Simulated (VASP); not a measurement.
The input files of a VASP run:

### KPOINTS
```
Automatic mesh
0
Gamma
6 6 4
0 0 0
```

**INCAR**
```
SYSTEM = ZrS2
PREC = Accurate
ENCUT = 400
EDIFF = 1E-6
NELM = 100
ALGO = Normal
LREAL = .FALSE.
LASPH = .TRUE.
ISMEAR = 0
SIGMA = 0.05
GGA = PE
LMAXMIX = 4
LWAVE = .FALSE.
LCHARG = .FALSE.
ISIF = 2
IBRION = 2
NSW = 40
EDIFFG = -0.01
```

POSCAR:
```
ZrS2
1
    1.8300000000    -3.1696530000     0.0000000000
    1.8300000000     3.1696530000     0.0000000000
    0.0000000000     0.0000000000     5.8200000000
Zr S
1 2
Selective dynamics
Direct
  0.0248995865   0.0406741840   0.0000000000 F F F
  0.3333330000   0.6666670000   0.2500000000 F F F
  0.6666670000   0.3333330000   0.7500000000 F F F
```

POTCAR, in this order: Zr_sv S (PBE.64 set). Program: vasp_std.

Output

File standard output:
```
 POSCAR found type information on POSCAR ZrS
 POSCAR found :  2 types and       3 ions
 Reading from existing POTCAR
 Reading from existing POTCAR
 LDA part: xc-table for (Slater+PW92), standard interpolation
 POSCAR, INCAR and KPOINTS ok, starting setup
 WAVECAR not read
 entering main loop
       N       E                     dE             d eps       ncg     rms          rms(c)
DAV:   1     0.143480790180E+03    0.14348E+03   -0.10566E+04  2432   0.113E+03
DAV:   2    -0.152732894640E+02   -0.15875E+03   -0.15663E+03  3248   0.287E+02
DAV:   3    -0.233347459714E+02   -0.80615E+01   -0.80522E+01  4480   0.596E+01
DAV:   4    -0.234354301431E+02   -0.10068E+00   -0.10067E+00  3344   0.668E+00
DAV:   5    -0.234375659616E+02   -0.21358E-02   -0.21358E-02  3976   0.793E-01    0.169E+01
DAV:   6    -0.214110232472E+02    0.20265E+01   -0.86305E+00  2960   0.164E+01    0.850E+00
DAV:   7    -0.213539472488E+02    0.57076E-01   -0.63636E-01  3768   0.482E+00    0.384E+00
DAV:   8    -0.213591890850E+02   -0.52418E-02   -0.82025E-02  3496   0.197E+00    0.761E-01
DAV:   9    -0.213599561005E+02   -0.76702E-03   -0.10311E-02  3336   0.726E-01    0.446E-01
DAV:  10    -0.213602574222E+02   -0.30132E-03   -0.16949E-03  3640   0.316E-01    0.173E-01
DAV:  11    -0.213602227353E+02    0.34687E-04   -0.15783E-04  3288   0.853E-02    0.507E-02
DAV:  12    -0.213602511786E+02   -0.28443E-04   -0.63099E-05  3056   0.541E-02    0.283E-02
DAV:  13    -0.213602503170E+02    0.86156E-06   -0.24434E-06  2776   0.938E-03
   1 F= -.21360250E+02 E0= -.21360250E+02  d E =-.213603E+02
 curvature:   0.00 expect dE= 0.000E+00 dE for cont linesearch  0.000E+00
 trial: gam= 0.00000 g(F)=  0.000E+00 g(S)=  0.000E+00 ort = 0.000E+00 (trialstep = 0.100E+01)
 search vector abs. value=  0.100E-09
 reached required accuracy - stopping structural energy minimisation
```

OUTCAR:
```
------------------------ aborting loop because EDIFF is reached ----------------------------------------
  FORCE on cell =-STRESS in cart. coord.  units (eV):
  Direction    XX          YY          ZZ          XY          YZ          ZX
  --------------------------------------------------------------------------------------
  Total        0.8245474      0.7059295      1.0324769      0.0620943      0.1744848      0.1767342
  in kB       19.5663780     16.7515938     24.5005109      1.4734870      4.1404954      4.1938750
  external PRESSURE =      20.2728276 kB  Pullay stress =       0.0000000 kB
  volume of cell :       67.52
      direct lattice vectors                 reciprocal lattice vectors
     1.830000000 -3.169653000  0.000000000     0.273224044 -0.157745974  0.000000000
     1.830000000  3.169653000  0.000000000     0.273224044  0.157745974  0.000000000
     0.000000000  0.000000000  5.820000000     0.000000000  0.000000000  0.171821306
 POSITION                                       TOTAL-FORCE (eV/Angst)
 -----------------------------------------------------------------------------------
      0.12000      0.05000      0.00000        -0.424837     -0.177066     -0.031514
      1.83000      1.05655      1.45500         0.270789      0.146188      0.075632
      1.83000     -1.05655      4.36500         0.154048      0.030878     -0.044118
 -----------------------------------------------------------------------------------
    total drift:                               -0.000133     -0.000079      0.000006
  FREE ENERGIE OF THE ION-ELECTRON SYSTEM (eV)
  ---------------------------------------------------
  free  energy   TOTEN  =       -21.3602503170 eV

  energy  without entropy=      -21.3602503170  energy(sigma->0) =      -21.36025032

 reached required accuracy - stopping structural energy minimisation
```
(Selected blocks of OUTCAR.)

Question: The run ends quietly. Is anything wrong with it?

Answer: The cause: selective dynamics freezes every atom. The run ends without an error. Against the sound run, the energy per atom (σ→0) increases by 0.009 eV/atom; the pressure increases by 0.30 GPa; the largest force rises by 0.453 eV/Å; the band gap goes up by 0.10 eV. To mend it, correct POSCAR.
### POSCAR
```
ZrS2
1
    1.8300000000    -3.1696530000     0.0000000000
    1.8300000000     3.1696530000     0.0000000000
    0.0000000000     0.0000000000     5.8200000000
Zr S
1 2
Direct
  0.0248995865   0.0406741840   0.0000000000
  0.3333330000   0.6666670000   0.2500000000
  0.6666670000   0.3333330000   0.7500000000
```
The mended run (PBE GGA, plane waves, VASP's PBE PAW potentials (set 64)) converges, and its OSZICAR ends with
```
   8 F= -.21387230E+02 E0= -.21387230E+02  d E =-.617460E-04
```

The compound is ZrS2 in the 1T layered structure. The cell was not relaxed at this level, atoms are displaced from their ideal sites.
